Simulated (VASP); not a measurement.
Crystal: CuAgS2.

```
Cu Ag S
1.0
     4.02427    0.00000    0.00000
    -2.01213    3.48512    0.00000
     0.00000    0.00000    6.61904
Cu Ag S
1 1 2
Cartesian
  0.0000 2.3234 3.2911
  2.0121 1.1617 6.6143
  0.0000 2.3234 0.7793
  2.0121 1.1617 4.1949
```

The cell was built by a generator and needn't be a form met in nature.

| Item | Value |
| --- | --- |
| Program | VASP 6.6.1 |
| Task | relaxation of cell and atoms |
| Functional | PBEsol |
| Potentials or basis | VASP PAW PBE potentials, release 64 (Cu, Ag, S) |
| Cutoff | 600 eV |
| k mesh | 8 × 8 × 4 |
| Occupations | gaussian, width 0.05 eV |
| Spin | no spin polarisation |

At the start: pressure -8.6 GPa; volume 23.21 Å³/atom.

Q: Where does the relaxation end?

A: Over 19 steps the energy falls by 221.6 meV/atom and the volume is 18.95 Å³/atom (-18.4 %); space group P3m1 (No. 156, to 0.05 Å).

Step by step:
```csv
step,energy change (eV),largest force (eV/Å),pressure (GPa),volume (Å³)
1,0.0000,1.2626,-8.62,92.83
2,-0.6025,1.5750,1.35,77.04
3,-0.6030,1.5957,1.91,76.52
4,-0.7823,0.8337,1.70,75.85
5,-0.8210,0.5483,1.97,75.41
6,-0.8458,0.2676,-1.49,78.27
7,-0.8470,0.3155,-0.93,77.74
8,-0.8611,0.1877,-0.56,77.19
9,-0.8705,0.2420,0.11,76.21
10,-0.8763,0.1798,0.08,76.18
11,-0.8807,0.2074,-0.05,76.13
12,-0.8847,0.1292,-0.10,76.02
13,-0.8857,0.1123,-0.14,75.92
14,-0.8865,0.0256,0.16,75.64
15,-0.8865,0.0317,0.13,75.68
16,-0.8866,0.0138,-0.08,75.87
17,-0.8866,0.0110,-0.03,75.81
18,-0.8866,0.0105,-0.02,75.80
19,-0.8866,0.0052,0.01,75.79
```

Final structure:
```
Cu Ag S
1.0
     3.64519    0.00000    0.00000
    -1.82259    3.15683    0.00000
     0.00000    0.00000    6.58596
Cu Ag S
1 1 2
Direct
  0.33333 0.66667 0.49311
  0.66667 0.33333 0.97897
  0.33333 0.66667 0.16232
  0.66667 0.33333 0.61360
```

Caveat: the volume moved by over 15 % at a fixed basis, so the end points are rough; the PAW data sets were made with another functional, which shifts forces and pressure a little; the run has no spin polarisation.

Time and hardware: the PBEsol cell relaxation behind this (4 atoms in its input) took 11 min of wall time on one MPI rank of AMD EPYC 9R45 (Zen 5). Command: `mpirun -np 1 vasp_std > vasp.out`. The host was shared, so the time is rough.
